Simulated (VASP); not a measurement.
VASP runs on AgAu₃ (space group Pm-3m) share one base input (LDA (Ceperley-Alder, Perdew-Zunger), plane waves, VASP's LDA PAW potentials (set 64)) and change the settings named in each case.

POSCAR:
```
AgAu3
1
    4.1216300000     0.0000000000     0.0000000000
    0.0000000000     4.1216300000     0.0000000000
    0.0000000000     0.0000000000     4.1216300000
Ag Au
1 3
Direct
  0.5000000000   0.5000000000   0.5000000000
  0.5000000000   0.0000000000   0.0000000000
  0.0000000000   0.5000000000   0.0000000000
  0.0000000000   0.0000000000   0.5000000000
```

File KPOINTS:
```
Automatic mesh
0
Gamma
  6 6 6
```

### INCAR
```
ALGO = Normal
EDIFF = 1E-6
ENCUT = 300
ISIF = 2
ISMEAR = -1
LASPH = T
LCHARG = F
LMAXMIX = 6
LREAL = F
LWAVE = F
NELM = 100
PREC = Accurate
SIGMA = 0.1
SYSTEM = AgAu3
```

POTCAR, in this order: Ag Au (LDA.64 set). Program: vasp_std.

| change | E(σ→0) (eV/atom) | pressure (GPa) | −TS (eV) |
|---|---|---|---|
| base run | -4.2939 | -9.96 | -0.0510 |
| GGA = PS, POTCAR Ag Au (PBE.64 set) | -3.8069 | -5.98 | -0.0511 |
| GGA_COMPAT = .FALSE., LNONCOLLINEAR = .TRUE., LSORBIT = .TRUE., MAGMOM = 0.0 0.0 0.0 0.0 0.0 0.0 0.0 0.0 0.0 0.0 0.0 0.0, program vasp_ncl | -4.5191 | [?] | -0.0517 |
| KPOINTS 7×7×7 Γ-centred mesh | -4.2958 | -10.03 | -0.0479 |

Problem. Complete the blank.

Solution. 
- GGA_COMPAT = .FALSE., LNONCOLLINEAR = .TRUE., LSORBIT = .TRUE., MAGMOM = 0.0 0.0 0.0 0.0 0.0 0.0 0.0 0.0 0.0 0.0 0.0 0.0, program vasp_ncl, pressure (GPa): -10.78

Energies of different potentials or functionals have different zeros.  Unless said otherwise, spin-orbit coupling is left out, though it shifts the bands of the heavy elements here. At 300 eV the pressure can carry a Pulay error. −TS moves more with the k-mesh than with the functional or spin-orbit coupling, so its small shifts with those two mean nothing here.

Left out are runs that ran out of time, are held back, or changed the cell or the kind of run, fixed moments of cells without a moment, rows past the twelfth, gaps on odd meshes, pressures of charged cells and columns that move by less than the noise.

The structure comes from a computed database's AgAu3 entry (Pm-3m); how it stands against other phases isn't given here. The cell was not relaxed at this level.
